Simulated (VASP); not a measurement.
Given:

```xyz
3
Lattice="0.0000 2.1938 2.1938 2.1938 0.0000 2.1938 2.1938 2.1938 0.0000" Properties=species:S:1:pos:R:3 pbc="T T T"
Be     1.0969     1.0969     1.0969
Be     3.2908     3.2908     3.2908
C      0.0000     0.0000     0.0000
```

These are vdW-DF-cx, VASP's PBE PAW potentials (set 64) (plane waves; VASP 6.6.1) values and carry that method's errors. Settings: 520 eV cut-off, 9×9×9 Γ-centred mesh, Gaussian smearing of 0.050 eV, potentials Be C.

**Question.** Give the stress tensor in GPa (positive for a compressed cell).

**Answer.** 
```
-5.50   0.00   0.00
 0.00  -5.50   0.00
 0.00   0.00  -5.50
```
The pressure is its mean diagonal, -5.50 GPa.

The compound is Be2C in the antifluorite structure. This cell is one point of a volume scan, at 1.03 of the reference volume.
